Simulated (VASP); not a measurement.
Method: PBE GGA, VASP's PBE PAW potentials (set 64) (plane waves; VASP).

The input files of a VASP run:

File POSCAR:
```
W37 less a layer
1.0
  9.5173488694   0.0000000000   0.0000000000
  4.7586744347   6.7297816377   0.0000000000
  0.0000000000   0.0000000000  20.7849381958
W
28
Direct
  0.0000000000   0.0000000000   0.4460360000
  0.3333330000   0.0000000000   0.4460360000
  0.6666670000   0.0000000000   0.4460360000
  0.0000000000   0.3333330000   0.4460360000
  0.3333330000   0.3333330000   0.4460360000
  0.6666670000   0.3333330000   0.4460360000
  0.0000000000   0.6666670000   0.4460360000
  0.3333330000   0.6666670000   0.4460360000
  0.6666670000   0.6666670000   0.4460360000
 -0.1666670000   0.3333330000   0.5539640000
  0.1666670000   0.3333330000   0.5539640000
  0.5000000000   0.3333330000   0.5539640000
 -0.1666670000   0.6666670000   0.5539640000
  0.1666670000   0.6666670000   0.5539640000
  0.5000000000   0.6666670000   0.5539640000
 -0.1666670000   1.0000000000   0.5539640000
  0.1666670000   1.0000000000   0.5539640000
  0.5000000000   1.0000000000   0.5539640000
  0.0000000000   0.0000000000   0.6618910000
  0.3333330000   0.0000000000   0.6618910000
  0.6666670000   0.0000000000   0.6618910000
  0.0000000000   0.3333330000   0.6618910000
  0.3333330000   0.3333330000   0.6618910000
  0.6666670000   0.3333330000   0.6618910000
  0.0000000000   0.6666670000   0.6618910000
  0.3333330000   0.6666670000   0.6618910000
  0.6666670000   0.6666670000   0.6618910000
  0.4583330000   0.4166670000   0.7589190000
```

**INCAR**
```
SYSTEM=W37 less a layer
PREC=Normal; ENCUT=400; LREAL=Auto
LASPH=.TRUE.; ISYM=0
EDIFF=1E-5; NELM=100; NELMIN=4
ALGO=Fast; LMAXMIX=6
ISMEAR=1; SIGMA=0.1
GGA=PE
IBRION=2; NSW=60; ISIF=2
EDIFFG=-0.03
LWAVE=.FALSE.; LCHARG=.FALSE.
```

KPOINTS:
```
kpoints
0
M
2 2 1
0 0 0
```

POTCAR, in this order: W (PBE.64 set). Program: vasp_std.

The resulting files:

### OUTCAR
```
 ion  position               nearest neighbor table
   1  0.000  0.000  0.446-   4 2.75   6 2.75   7 2.75   8 2.75  16 2.75  17 2.75   2 3.17   3 3.17
                            10 3.17  14 3.17
   2  0.333  0.000  0.446-   4 2.75   5 2.75   8 2.75   9 2.75  17 2.75  18 2.75   1 3.17   3 3.17
                            11 3.17  15 3.17
   3  0.667  0.000  0.446-   6 2.75   7 2.75   9 2.75   5 2.75  16 2.75  18 2.75   1 3.17   2 3.17
                            12 3.17  13 3.17
   4  0.000  0.333  0.446-   1 2.75   2 2.75   9 2.75   7 2.75  10 2.75  11 2.75   5 3.17   6 3.17
                            17 3.17  13 3.17
   5  0.333  0.333  0.446-   2 2.75   7 2.75   3 2.75   8 2.75  11 2.75  12 2.75   4 3.17   6 3.17
                            18 3.17  14 3.17
   6  0.667  0.333  0.446-   1 2.75   3 2.75   8 2.75   9 2.75  10 2.75  12 2.75   4 3.17   5 3.17
                            16 3.17  15 3.17
   7  0.000  0.667  0.446-   1 2.75   3 2.75   5 2.75   4 2.75  13 2.75  14 2.75   8 3.17   9 3.17
                            16 3.17  11 3.17
   8  0.333  0.667  0.446-   1 2.75   2 2.75   5 2.75   6 2.75  14 2.75  15 2.75   7 3.17   9 3.17
                            17 3.17  12 3.17
   9  0.667  0.667  0.446-   3 2.75   4 2.75   2 2.75   6 2.75  13 2.75  15 2.75   7 3.17   8 3.17
                            18 3.17  10 3.17
  10  0.833  0.333  0.554-  24 2.75  16 2.75  22 2.75  15 2.75  17 2.75  13 2.75   6 2.75   4 2.75
                            19 3.17  12 3.17  27 3.17  11 3.17   1 3.17   9 3.17
  11  0.167  0.333  0.554-  23 2.75  18 2.75  17 2.75  22 2.75  13 2.75  14 2.75   5 2.75   4 2.75
                            20 3.17  12 3.17  25 3.17  10 3.17   2 3.17   7 3.17
  12  0.500  0.333  0.554-  16 2.75  18 2.75  23 2.75  24 2.75  14 2.75  15 2.75   5 2.75   6 2.75
                            21 3.17  11 3.17  10 3.17  26 3.17   3 3.17   8 3.17
  13  0.833  0.667  0.554-  27 2.75  18 2.75  16 2.75  25 2.75  10 2.75  11 2.75   9 2.75   7 2.75
                            21 3.17  15 3.17  22 3.17  14 3.17   3 3.17   4 3.17
  14  0.167  0.667  0.554-  26 2.75  17 2.75  25 2.75  12 2.75  16 2.75  11 2.75   8 2.75   7 2.75
                            19 3.17  15 3.17  23 3.17  13 3.17   1 3.17   5 3.17
  15  0.500  0.667  0.554-  17 2.75  18 2.75  26 2.75  27 2.75  10 2.75  12 2.75   8 2.75   9 2.75
                            20 3.17  14 3.17  13 3.17  24 3.17   2 3.17   6 3.17
  16  0.833  0.000  0.554-  21 2.75  12 2.75  13 2.75  10 2.75  19 2.75  14 2.75   3 2.75   1 2.75
                            24 3.17  25 3.17  18 3.17  17 3.17   6 3.17   7 3.17
  17  0.167  0.000  0.554-  20 2.75  14 2.75  15 2.75  11 2.75  19 2.75  10 2.75   2 2.75   1 2.75
                            22 3.17  26 3.17  18 3.17  16 3.17   4 3.17   8 3.17
  18  0.500  0.000  0.554-  11 2.75  12 2.75  13 2.75  15 2.75  20 2.75  21 2.75   2 2.75   3 2.75
                            23 3.17  27 3.17  16 3.17  17 3.17   5 3.17   9 3.17
  19  0.000  0.000  0.662-  22 2.75  24 2.75  25 2.75  26 2.75  16 2.75  17 2.75  10 3.17  14 3.17
                            20 3.17  21 3.17
  20  0.333  0.000  0.662-  17 2.75  22 2.75  23 2.75  26 2.75  18 2.75  27 2.75  11 3.17  15 3.17
...
```

### OSZICAR
```
...
RMM:   2    -0.336579950932E+03   -0.10981E-02   -0.16860E-02   895   0.342E-01    0.228E-01
RMM:   3    -0.336580587893E+03   -0.63696E-03   -0.91933E-03  1162   0.141E-01    0.168E-01
RMM:   4    -0.336580905999E+03   -0.31811E-03   -0.29000E-03  1021   0.847E-02    0.138E-01
RMM:   5    -0.336580593213E+03    0.31279E-03   -0.12666E-03   946   0.687E-02    0.525E-02
RMM:   6    -0.336580539284E+03    0.53929E-04   -0.38696E-04   960   0.415E-02    0.268E-02
RMM:   7    -0.336580553270E+03   -0.13987E-04   -0.14612E-04   824   0.186E-02    0.151E-02
RMM:   8    -0.336580555565E+03   -0.22944E-05   -0.21205E-05   467   0.108E-02
  12 F= -.33658056E+03 E0= -.33657453E+03  d E =-.268094E-01
       N       E                     dE             d eps       ncg     rms          rms(c)
DAV:   1    -0.336590147634E+03   -0.95944E-02   -0.56881E+00   800   0.594E+00    0.440E-01
RMM:   2    -0.336594086239E+03   -0.39386E-02   -0.64841E-02   862   0.722E-01    0.411E-01
RMM:   3    -0.336597893313E+03   -0.38071E-02   -0.44652E-02  1152   0.305E-01    0.287E-01
RMM:   4    -0.336600642069E+03   -0.27488E-02   -0.15993E-02  1003   0.197E-01    0.257E-01
RMM:   5    -0.336597966581E+03    0.26755E-02   -0.49075E-03   891   0.146E-01    0.808E-02
RMM:   6    -0.336598114070E+03   -0.14749E-03   -0.24647E-03  1117   0.804E-02    0.450E-02
RMM:   7    -0.336598123589E+03   -0.95192E-05   -0.41518E-04  1058   0.354E-02    0.238E-02
RMM:   8    -0.336598131132E+03   -0.75426E-05   -0.12911E-04   827   0.196E-02    0.133E-02
RMM:   9    -0.336598136292E+03   -0.51597E-05   -0.27187E-05   487   0.116E-02
  13 F= -.33659814E+03 E0= -.33659218E+03  d E =-.175807E-01
       N       E                     dE             d eps       ncg     rms          rms(c)
DAV:   1    -0.336598987942E+03   -0.85681E-03   -0.24516E+00   800   0.390E+00    0.286E-01
RMM:   2    -0.336600747528E+03   -0.17596E-02   -0.28617E-02   870   0.476E-01    0.273E-01
RMM:   3    -0.336602383363E+03   -0.16358E-02   -0.19269E-02  1154   0.200E-01    0.192E-01
RMM:   4    -0.336603589901E+03   -0.12065E-02   -0.67873E-03   998   0.129E-01    0.170E-01
RMM:   5    -0.336602415295E+03    0.11746E-02   -0.21443E-03   891   0.965E-02    0.521E-02
RMM:   6    -0.336602483475E+03   -0.68180E-04   -0.10870E-03  1111   0.527E-02    0.308E-02
RMM:   7    -0.336602490728E+03   -0.72530E-05   -0.18709E-04   932   0.234E-02    0.157E-02
RMM:   8    -0.336602494863E+03   -0.41352E-05   -0.48037E-05   592   0.135E-02
  14 F= -.33660249E+03 E0= -.33659659E+03  d E =-.219393E-01
       N       E                     dE             d eps       ncg     rms          rms(c)
DAV:   1    -0.336608820994E+03   -0.63303E-02   -0.32495E+00   800   0.454E+00    0.343E-01
RMM:   2    -0.336610788187E+03   -0.19672E-02   -0.33383E-02   859   0.525E-01    0.293E-01
RMM:   3    -0.336612446583E+03   -0.16584E-02   -0.21567E-02  1142   0.222E-01    0.186E-01
RMM:   4    -0.336613829571E+03   -0.13830E-02   -0.84161E-03  1019   0.149E-01    0.166E-01
RMM:   5    -0.336612483222E+03    0.13463E-02   -0.26536E-03   927   0.102E-01    0.632E-02
RMM:   6    -0.336612445372E+03    0.37850E-04   -0.11584E-03  1081   0.627E-02    0.314E-02
RMM:   7    -0.336612473854E+03   -0.28482E-04   -0.31774E-04  1035   0.261E-02    0.178E-02
RMM:   8    -0.336612475519E+03   -0.16647E-05   -0.53026E-05   604   0.140E-02
  15 F= -.33661248E+03 E0= -.33660657E+03  d E =-.998066E-02
       N       E                     dE             d eps       ncg     rms          rms(c)
DAV:   1    -0.336613359864E+03   -0.88601E-03   -0.20230E+00   800   0.358E+00    0.273E-01
RMM:   2    -0.336614566732E+03   -0.12069E-02   -0.20628E-02   861   0.413E-01    0.229E-01
RMM:   3    -0.336615592147E+03   -0.10254E-02   -0.13429E-02  1145   0.175E-01    0.143E-01
RMM:   4    -0.336616320535E+03   -0.72839E-03   -0.47919E-03  1018   0.114E-01    0.120E-01
RMM:   5    -0.336615649655E+03    0.67088E-03   -0.15987E-03   950   0.767E-02    0.464E-02
RMM:   6    -0.336615623031E+03    0.26624E-04   -0.64443E-04  1063   0.470E-02    0.246E-02
RMM:   7    -0.336615638423E+03   -0.15392E-04   -0.17579E-04   907   0.200E-02    0.141E-02
RMM:   8    -0.336615639771E+03   -0.13485E-05   -0.27078E-05   499   0.112E-02
  16 F= -.33661564E+03 E0= -.33660972E+03  d E =-.131449E-01
       N       E                     dE             d eps       ncg     rms          rms(c)
DAV:   1    -0.336618519141E+03   -0.28807E-02   -0.26921E+00   800   0.423E+00    0.274E-01
RMM:   2    -0.336619472389E+03   -0.95325E-03   -0.23167E-02   824   0.490E-01    0.286E-01
RMM:   3    -0.336620707126E+03   -0.12347E-02   -0.15643E-02  1129   0.200E-01    0.209E-01
RMM:   4    -0.336621488330E+03   -0.78120E-03   -0.60353E-03   969   0.137E-01    0.154E-01
RMM:   5    -0.336620712269E+03    0.77606E-03   -0.25954E-03   981   0.100E-01    0.719E-02
RMM:   6    -0.336620585639E+03    0.12663E-03   -0.78319E-04   981   0.606E-02    0.411E-02
RMM:   7    -0.336620609004E+03   -0.23365E-04   -0.30720E-04  1073   0.275E-02    0.245E-02
RMM:   8    -0.336620606987E+03    0.20172E-05   -0.45155E-05   579   0.143E-02
  17 F= -.33662061E+03 E0= -.33661483E+03  d E =-.496722E-02
       N       E                     dE             d eps       ncg     rms          rms(c)
DAV:   1    -0.336620708267E+03   -0.99263E-04   -0.59652E-02   928   0.629E-01    0.425E-02
RMM:   2    -0.336620732073E+03   -0.23806E-04   -0.60740E-04   849   0.759E-02    0.481E-02
RMM:   3    -0.336620763339E+03   -0.31266E-04   -0.38778E-04  1072   0.317E-02    0.349E-02
RMM:   4    -0.336620770040E+03   -0.67009E-05   -0.15760E-04   909   0.247E-02    0.200E-02
RMM:   5    -0.336620767189E+03    0.28505E-05   -0.32889E-05   506   0.140E-02
  18 F= -.33662077E+03 E0= -.33661502E+03  d E =-.512742E-02
       N       E                     dE             d eps       ncg     rms          rms(c)
DAV:   1    -0.336621751181E+03   -0.98114E-03   -0.12647E+00   808   0.290E+00    0.203E-01
RMM:   2    -0.336622235678E+03   -0.48450E-03   -0.10167E-02   826   0.321E-01    0.189E-01
RMM:   3    -0.336622741070E+03   -0.50539E-03   -0.66859E-03  1127   0.134E-01    0.136E-01
RMM:   4    -0.336623091922E+03   -0.35085E-03   -0.30439E-03  1015   0.901E-02    0.111E-01
RMM:   5    -0.336622649185E+03    0.44274E-03   -0.86687E-04   891   0.647E-02    0.368E-02
RMM:   6    -0.336622641029E+03    0.81557E-05   -0.41451E-04  1026   0.378E-02    0.189E-02
RMM:   7    -0.336622648713E+03   -0.76834E-05   -0.86846E-05   711   0.153E-02
  19 F= -.33662265E+03 E0= -.33661695E+03  d E =-.188152E-02
       N       E                     dE             d eps       ncg     rms          rms(c)
DAV:   1    -0.336622659287E+03   -0.18258E-04   -0.37431E-03   960   0.156E-01    0.143E-02
RMM:   2    -0.336622663596E+03   -0.43085E-05   -0.59528E-05   664   0.209E-02    0.122E-02
RMM:   3    -0.336622664660E+03   -0.10643E-05   -0.14847E-05   459   0.949E-03    0.676E-03
RMM:   4    -0.336622666979E+03   -0.23196E-05   -0.11133E-05   456   0.733E-03
  20 F= -.33662267E+03 E0= -.33661697E+03  d E =-.189979E-02
       N       E                     dE             d eps       ncg     rms          rms(c)
DAV:   1    -0.336623380990E+03   -0.71633E-03   -0.46053E-01   808   0.176E+00    0.115E-01
RMM:   2    -0.336623526457E+03   -0.14547E-03   -0.36582E-03   823   0.195E-01    0.115E-01
RMM:   3    -0.336623687126E+03   -0.16067E-03   -0.22112E-03  1123   0.791E-02    0.818E-02
RMM:   4    -0.336623856521E+03   -0.16939E-03   -0.11118E-03  1013   0.549E-02    0.683E-02
RMM:   5    -0.336623671647E+03    0.18487E-03   -0.40541E-04   913   0.416E-02    0.256E-02
RMM:   6    -0.336623655395E+03    0.16253E-04   -0.14628E-04   880   0.254E-02    0.132E-02
RMM:   7    -0.336623657764E+03   -0.23696E-05   -0.28122E-05   508   0.109E-02
  21 F= -.33662366E+03 E0= -.33661797E+03  d E =-.990785E-03
```

OUTCAR:
```
------------------------ aborting loop because EDIFF is reached ----------------------------------------
  FORCE on cell =-STRESS in cart. coord.  units (eV):
  Direction    XX          YY          ZZ          XY          YZ          ZX
  --------------------------------------------------------------------------------------
  Total      -35.0540623    -27.4667279     -0.3030774      0.0304754     -0.5312434     -0.0326833
  in kB      -42.1874463    -33.0561148     -0.3647526      0.0366770     -0.6393497     -0.0393342
  external PRESSURE =     -25.2027712 kB  Pullay stress =       0.0000000 kB
  volume of cell :     1331.27
      direct lattice vectors                 reciprocal lattice vectors
     9.517348869  0.000000000  0.000000000     0.105071277 -0.074296616  0.000000000
     4.758674435  6.729781638  0.000000000     0.000000000  0.148593231  0.000000000
     0.000000000  0.000000000 20.784938196     0.000000000  0.000000000  0.048111762
 POSITION                                       TOTAL-FORCE (eV/Angst)
 -----------------------------------------------------------------------------------
      9.51465      0.00511      9.34915         0.012657      0.013007     -0.005361
      3.17518      0.00504      9.34889        -0.013497      0.013475     -0.002119
      6.34511      0.01879      9.34438        -0.003323      0.004911     -0.004550
     11.10350      2.25909      9.37178         0.001644      0.011834     -0.004669
      4.76356      2.25908      9.35139        -0.005179      0.006418     -0.001130
      7.92640      2.25906      9.35168         0.009789      0.009455     -0.004922
     12.69350      4.50984      9.34907        -0.010747      0.018409      0.004659
      6.34538      4.49763      9.34459         0.000925      0.007816      0.000438
      9.51443      4.50980      9.34894         0.015256      0.021549      0.002403
      9.54859      2.26265     11.49608        -0.002494     -0.008535      0.001183
      3.14097      2.26187     11.49555         0.004240     -0.003217     -0.000714
      6.34511      2.26173     11.47725         0.001811      0.002713     -0.010990
     11.10347      4.52357     11.53077         0.001040      0.012261      0.000364
      4.75003      4.50545     11.51730        -0.010440      0.008865      0.003316
      7.93936      4.50583     11.51690         0.009356      0.003741      0.005649
      7.94002      0.01929     11.51617         0.008010     -0.002829      0.016440
      1.58598      0.00183     11.53049         0.002470     -0.019031      0.012910
      4.75039      0.01908     11.51631        -0.012707     -0.004031      0.014797
      4.77018      6.70188     13.69705         0.005717     -0.009713      0.003106
      7.91896      6.70129     13.69699        -0.005956     -0.009992     -0.001617
      6.34510      0.08778     13.79488        -0.001941      0.000510     -0.000619
     11.10413      2.26573     13.63784        -0.001330     -0.014828     -0.004938
      4.72756      2.26598     13.68847        -0.012437     -0.004151     -0.005301
      7.96165      2.26707     13.68891         0.011742     -0.007773     -0.010723
     12.67773      4.56333     13.69482        -0.007349     -0.010394      0.011651
      6.34382      4.44858     13.79653        -0.000817     -0.009979     -0.012108
      9.52990      4.56305     13.69509         0.005916     -0.008467      0.011906
      6.34456      2.28226     15.50753        -0.002355     -0.022023     -0.019061
 -----------------------------------------------------------------------------------
    total drift:                                0.001531     -0.000841      0.003088
  FREE ENERGIE OF THE ION-ELECTRON SYSTEM (eV)
  ---------------------------------------------------
  free  energy   TOTEN  =      -336.6236577641 eV

  energy  without entropy=     -336.6065804607  energy(sigma->0) =     -336.61796533

 reached required accuracy - stopping structural energy minimisation
```
(Selected blocks of OUTCAR.)

CONTCAR:
```
W37 less a layer
   1.00000000000000
     9.5173488693999992    0.0000000000000000    0.0000000000000000
     4.7586744346999996    6.7297816377000004    0.0000000000000000
     0.0000000000000000    0.0000000000000000   20.7849381957999988
  W
    28
Direct
     0.9993367559374517    0.0007599179229372    0.4498041597135634
     0.3332462124718196    0.0007488119651934    0.4497913997681196
     0.6652926224613098    0.0027913717405865    0.4495746372111216
     0.9988158403989764    0.3356854321708299    0.4508929522000431
     0.3326717744508215    0.3356833157023166    0.4499119740809233
     0.6649959659299524    0.3356810504258183    0.4499258836989753
     0.9986568600493260    0.6701311043906958    0.4498003561799607
     0.3325589039371473    0.6683175254467859    0.4495848564596676
     0.6646303911495453    0.6701261251926108    0.4497940927342124
     0.8351750510960206    0.3362141196072155    0.5530964934164420
     0.1619765797569512    0.3360981176776189    0.5530710733125188
     0.4986499006673094    0.3360774542907206    0.5521906948730279
     0.8305699957606796    0.6721715239069649    0.5547654830020514
     0.1643517255216192    0.6694795590381710    0.5541176376935844
     0.4994308200045298    0.6695352572668062    0.5540985270199120
     0.8328349392793304    0.0028670243041702    0.5540631520229257
     0.1665051097011294    0.0002714447596646    0.5547522884557110
     0.4977123117376689    0.0028349734580661    0.5540699357480159
     0.0032818607609263    0.9958544945551595    0.6589891535575164
     0.3341726609597806    0.9957661908969311    0.6589862759859300
     0.6601661805039878    0.0130439783542803    0.6636957912676590
     0.9983888187762684    0.3366717169099177    0.6561406027303531
     0.3283763294014999    0.3367086820165746    0.6585764832796329
     0.6681049954778456    0.3368708931014200    0.6585973452738005
     0.9930251030594572    0.6780804756524467    0.6588818704874370
     0.3360388385845989    0.6610292000754368    0.6637753072453394
     0.6622991423615986    0.6780389927865333    0.6588949656865073
     0.4970673098024522    0.3391282463841241    0.7460946068950214
```

File OUTCAR:
```
 val. band max:       -0.4034210585   @ k =   0.2500   0.2500   0.0000

 cond. band min:      -0.2587902489   @ k =   0.2500  -0.0000   0.0000


 Fermi energy:        -0.3874154373

 k-point     1 :       0.2500    0.2500    0.0000
  band No.  band energies     occupation
      1      -8.8375      2.00000
      2      -7.3058      2.00000
      3      -6.8251      2.00000
      4      -6.5323      2.00000
      5      -6.1754      2.00000
      6      -6.1303      2.00000
      7      -6.1147      2.00000
      8      -6.1082      2.00000
      9      -5.7132      2.00000
     10      -5.6986      2.00000
     11      -5.6506      2.00000
     12      -5.4070      2.00000
     13      -5.3486      2.00000
     14      -5.1100      2.00000
     15      -5.0538      2.00000
     16      -4.8577      2.00000
     17      -4.8244      2.00000
     18      -4.7921      2.00000
     19      -4.7858      2.00000
     20      -4.7046      2.00000
     21      -4.6567      2.00000
     22      -4.6338      2.00000
     23      -4.5722      2.00000
     24      -4.4828      2.00000
     25      -4.4054      2.00000
     26      -4.2959      2.00000
     27      -4.1413      2.00000
     28      -3.7966      2.00000
     29      -3.6993      2.00000
     30      -3.6420      2.00000
     31      -3.5738      2.00000
     32      -3.5501      2.00000
     33      -3.5034      2.00000
     34      -3.4677      2.00000
     35      -3.4245      2.00000
     36      -3.3771      2.00000
     37      -3.3578      2.00000
     38      -3.3411      2.00000
     39      -3.3024      2.00000
     40      -3.2541      2.00000
     41      -3.2451      2.00000
     42      -3.1862      2.00000
     43      -3.1735      2.00000
     44      -3.1426      2.00000
     45      -3.0234      2.00000
     46      -2.9737      2.00000
     47      -2.8736      2.00000
     48      -2.8244      2.00000
     49      -2.7588      2.00000
     50      -2.7021      2.00000
     51      -2.5860      2.00000
...
```

The cell holds a wide vacuum, so values per volume refer to the whole cell. Unless said otherwise, spin-orbit coupling is left out, though it shifts the bands of the heavy elements here.

The cell is a thin slab with vacuum, built from W (bcc): three layers with a W adatom that starts off-centre and relaxes into a hollow site of the close-packed face, one end of a hop between such sites.
